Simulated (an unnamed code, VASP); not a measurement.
## Cross-check of Ta2N between VASP and the unnamed code

Aim: how closely do two programs agree when they are given the same cell, functional and k mesh? The cell is taken from a series of runs on this material, whose earlier steps may have relaxed, scaled, displaced or heated it; both programs get it as it stands.

Main program and level: unnamed code; plane waves, with VASP 6.6.1 beside it; PBE.

## Step 1: The structure

The cell holds 3 atoms: 1 N and 2 Ta. Cell: a = 3.093 Å, b = 3.093 Å, c = 28.600 Å, α = 90.0°, β = 90.0°, γ = 120.0°. Vacuum lies along c.

Structure file:

```cif
data_structure
_symmetry_space_group_name_H-M 'P 1'
_symmetry_Int_Tables_number 1
_cell_length_a 3.0926
_cell_length_b 3.0926
_cell_length_c 28.6000
_cell_angle_alpha 90.000
_cell_angle_beta 90.000
_cell_angle_gamma 120.000
_cell_volume 236.89
loop_
_atom_site_label
_atom_site_type_symbol
_atom_site_fract_x
_atom_site_fract_y
_atom_site_fract_z
_atom_site_occupancy
N1 N 0.00000 0.00000 0.34965 1
Ta2 Ta 0.33333 0.66667 0.39050 1
Ta3 Ta 0.66667 0.33333 0.30880 1
```

## Step 2: unnamed code: zone-centre phonons, PBE

The unnamed code runs on its default PAW (the set named soft_2) files.

Second derivatives magnify differences that forces hide, and they need a tight electronic threshold.

Contents of input.yaml:

```yaml
crystal:
  lattice:
    - [3.0925915406, 0.0, 0.0]
    - [-1.5462957703, 2.6782628377, 0.0]
    - [0.0, 0.0, 28.6]
  atoms:
    - { symbol: "N", position: [0.0, 0.0, 0.3496503497] }
    - { symbol: Ta, position: [0.3333333333, 0.6666666667, 0.3905031094] }
    - { symbol: Ta, position: [0.6666666667, 0.3333333333, 0.30879759] }
  periodic: [true, true, false]
kpoints:
  mp_grid: { grid: [18, 18, 1] }
hamiltonian:
  xc: pbe
scf:
  occupations: { method: methfessel_paxton, width: 0.2 }
output:
  eigenvalues: true
phonons:
  method: dfpt
```

Command:

```sh
dft run input.yaml --threads 4 --pin off --max-ram 14336MiB --backend cpu --events-out ev --progress --plain --runs-dir out
```

Numbers of over 12 decimals in the logs are rounded to 6 here.

The program printed:

```text
Warning: crystal.symmetry: narrowed to the stabiliser of the run's FFT grids — unitary ops 12 → 6. A phonons.method: dfpt run fills in the rows of the dynamical matrix that it does not solve by its symmetry operations, which is exact only for operations that map its FFT grids onto themselves: filled in by any other, the frequencies could depend on the order in which like atoms are typed, or, by more than the grids' own error, on where the crystal sits among the grids' points. Excluded: 6 operations. The run can therefore solve more perturbations, solve them on more k-points, or both, and cost more. [rest of the remark cut]
Engine: dft, aarch64-unknown-linux-gnu
Pseudopotentials: kind: paw
Pseudopotential: N, paw, valence charge 5, recommended cutoff 420 eV (normal), N.paw
Pseudopotential: Ta, paw, valence charge 13, recommended cutoff 420 eV (normal), Ta.paw
Functional definition: PBE
  parameter kappa = 0.804
  parameter beta = 0.066725
  exchange = pbe_x(kappa = kappa, mu = beta*pi^2/3)
  correlation = pbe_c(beta = beta)
Crystal: 3 atoms, lattice volume = 236.887 Å³
Basis set: ecut = 420 eV, 4607 PW (Γ), exchange–correlation on 48×48×384 points (8 copies of the dense FFT grid, shifted against one another)
Bands: 20, of which v1, the nominal top of the filled ones, is band 16 counted from 1 (15 counted from 0)
Symmetry: 12 space group operations
k-points: 91 of 324 (irreducible under 2 space group operations, time reversal used)
Non-local potential: N, projectors of the file, l = 0: 2, l = 1: 2, l = 2: 1
Non-local potential: Ta, projectors of the file, l = 0: 3, l = 1: 2, l = 2: 2, l = 3: 1
PAW form: soft (Blöchl's): semilocal exchange-correlation on the pseudo side does not see the compensation charge
PAW one-centre angular grid: N, 110 points (default); XC on 64 Gauss nodes
PAW one-centre angular grid: Ta, 590 points (default); XC on 64 Gauss nodes
Initial density: superposition of atomic densities (neutral atoms: chi_scale 0, normalization atom), corrected by the library's trained network
Initial wavefunctions: pseudopotential atomic-orbital guess
Functional: x = pbe(κ = 0.804, μ = 0.219515), c = pbe(β = 0.066725)
SCF iter   1: F=—  HF=-20247.847888 eV  |F-HF|=—  |Δ(HF+E_count)|=         —  Δρ=5.71e-3  dr2=6.37e-2  ethr=1.77e-3  ⟨swp⟩=11.2  Hψ=14502  notcnv=0
preconditioner: auto → LDOS  [metal: Δε(μ)=0.044 eV  Ē_g=7.728 eV  σ=0.200 eV  W_gap=0.19  n_scr=16 (ndim 8)  ℏωp=9.3 eV  f_vac=0.746  D(μ)=1.41/eV (n_scr^D=8)  β→1.0]
SCF iter   2: F=—  HF=-20247.839770 eV  |F-HF|=—  |Δ(HF+E_count)|=   8.12e-3  S|Δr|=    0.00e0  Δρ=2.04e-3  dr2=8.43e-3  ethr=2.06e-4  ⟨swp⟩=3.3  Hψ=3894  notcnv=0
SCF iter   3: F=—  HF=-20247.839161 eV  |F-HF|=—  |Δ(HF+E_count)|=   6.09e-4  S|Δr|=    0.00e0  Δρ=8.36e-4  dr2=1.54e-3  ethr=2.72e-5  ⟨swp⟩=3.5  Hψ=3687  notcnv=0
SCF iter   4: F=—  HF=-20247.838896 eV  |F-HF|=—  |Δ(HF+E_count)|=   2.65e-4  S|Δr|=    0.00e0  Δρ=2.11e-4  dr2=1.22e-4  ethr=4.95e-6  ⟨swp⟩=3.5  Hψ=3638  notcnv=0
SCF iter   5: F=—  HF=-20247.838886 eV  |F-HF|=—  |Δ(HF+E_count)|=   1.03e-5  S|Δr|=    0.00e0  Δρ=4.20e-5  dr2=8.32e-6  ethr=3.94e-7  ⟨swp⟩=3.4  Hψ=3646  notcnv=0
SCF iter   6: F=—  HF=-20247.838882 eV  |F-HF|=—  |Δ(HF+E_count)|=   3.37e-6  S|Δr|=    0.00e0  Δρ=9.22e-6  dr2=2.12e-7  ethr=2.69e-8  ⟨swp⟩=4.1  Hψ=4163  notcnv=0
SCF iter   7: F=—  HF=-20247.839004 eV  |F-HF|=—  |Δ(HF+E_count)|=   1.21e-4  S|Δr|=    0.00e0  Δρ=1.78e-6  dr2=7.69e-9  ethr=6.84e-10  ⟨swp⟩=4.1  Hψ=4474  notcnv=0
SCF iter   8: F=—  HF=-20247.839004 eV  |F-HF|=—  |Δ(HF+E_count)|=   1.57e-8  S|Δr|=    0.00e0  Δρ=3.62e-7  dr2=4.33e-10  ethr=2.48e-11  ⟨swp⟩=3.8  Hψ=4411  notcnv=0
SCF iter   9: F=—  HF=-20247.839004 eV  |F-HF|=—  |Δ(HF+E_count)|=   6.04e-9  S|Δr|=    0.00e0  Δρ=6.23e-8  dr2=1.70e-11  ethr=1.40e-12  ⟨swp⟩=3.8  Hψ=3908  notcnv=0
SCF iter  10: F=-20247.839004 eV  HF=-20247.839004 eV  |F-HF|=7.28e-12  |Δ(HF+E_count)|=  4.69e-10  S|Δr|=    0.00e0  Δρ=7.95e-9  dr2=3.50e-13  ethr=1.00e-12  ⟨swp⟩=16.7  Hψ=15787  notcnv=0
SCF 1 converged in 10 iterations: F = -20247.839004 eV  dr2 = 3.50e-13
  greatest PAW one-centre occupation: 0.999 electrons in one spin orbital (limit 2), on the Ta atom at site 2 (counted from 0), in its partial waves of l = 0
DFPT response loops at Γ: preconditioner auto → none (partly filled bands, converged f_vac=0.746); β = 0.50; Broyden in place of MSR1
SCF converged after 10 iterations
Stability not checked: this state was not tested for a lower state beside it, because cold or Methfessel-Paxton smearing, or corrected tetrahedra, fill the levels in a way that the test cannot read (fill_not_monotonic; see scf.lower_state_search)
Free energy (F): -20247.839004 eV
Harris-Foulkes:  -20247.839004 eV  (|F-HF|=7.28e-12)
Internal energy: -20247.841914 eV  (E = F + TS)
E sigma→0 (E₀):  -20247.839732 eV
Entropy (-TS):   0.002910 eV (0.970 meV/atom)
Fermi energy:    -4.803575 eV
--- Per-component energies (eV) ---
  E_band       = -932.806121
  E_kinetic    = 862.625999
  E_local      = -62157.371669  (includes V_loc(G=0)·N_el)
  E_nonlocal   = 73.751466
  E_hartree    = 30507.971272
  E_xc         = -495.683572
  E_vxc        = -482.721315  (∫ρ·V_xc dr)
  E_paw        = -16920.436785  (= ΣΔE_a)
  E_vpaw       = -245.033492  (= ΣTr[D̂ρ^β])
  E_aug_tail   = 0.000438  (compensation charges beyond the density's cutoff)
  E_ewald      = 27881.300935
  E_smearing   = 0.002910  (= −TS)
  E_closure    = -0.000000  (closes the sum)
  Σ components = -20247.839004   (vs F -20247.839004, Δ=0.00e0)
--- Band table (eV; the first three rows and the last of 91) ---
  k-point 0: bands = [... 12 lower, -7.5293, -5.8351, -5.6190, -5.4435, -5.4435, -3.4429, -3.3831, -3.3831]
  k-point 1: bands = [... 12 lower, -7.4051, -5.9622, -5.6049, -5.5505, -5.3737, -3.8205, -3.4377, -2.8672]
  k-point 2: bands = [... 12 lower, -7.1148, -6.2802, -5.9451, -5.4071, -5.1725, -3.9145, -3.4878, -2.9055]
  k-point 90: bands = [... 12 lower, -7.2729, -6.3824, -5.7340, -4.7458, -3.1328, -2.9908, -1.8957, -1.5248]
--- Phonons (Γ-DFPT): 6 representative perturbations + reference, on 91 of 324 k-points (Σ response iterations 32) ---
  ASR residual: 9.689e-6 → 0.000e0 eV/Å²; symmetrization residual: 5.918e-6 eV/Å²
  The last average, over the group as it would stand without the narrowing to the FFT grids, took up to 2.828e-6 eV/Å² of the zone centre's force constants
  ASR residual per site (eV/Å²): 9.69e-6 2.57e-6 7.93e-6
  Γ frequencies (cm⁻¹): 0.00 0.00 0.00 112.42 112.42 177.89 513.39 513.39 562.60
  non-analytic LO–TO correction: not included (Born effective charges unavailable; polar crystals: no LO–TO splitting at Γ)
```

Wall time 94 s (4 threads of Arm Neoverse V1, shared host); peak memory 1.6 GiB.

[end of part 1 of 2]

[Lines on the potential files, build, host, timing and source positions are cut from VASP's logs without a mark.]

[Logs are printed without paths, hosts, clocks, repeated set-up lines and the standing remarks that a program may print on its own settings, such as how far it seeks lower states.]

[Hosts, paths, dates, database ids (printed as entryN), source tags and the programs' standing remarks are cut or masked in the printed files.]

[VASP runs that did not converge can be left out without a line of their own.]
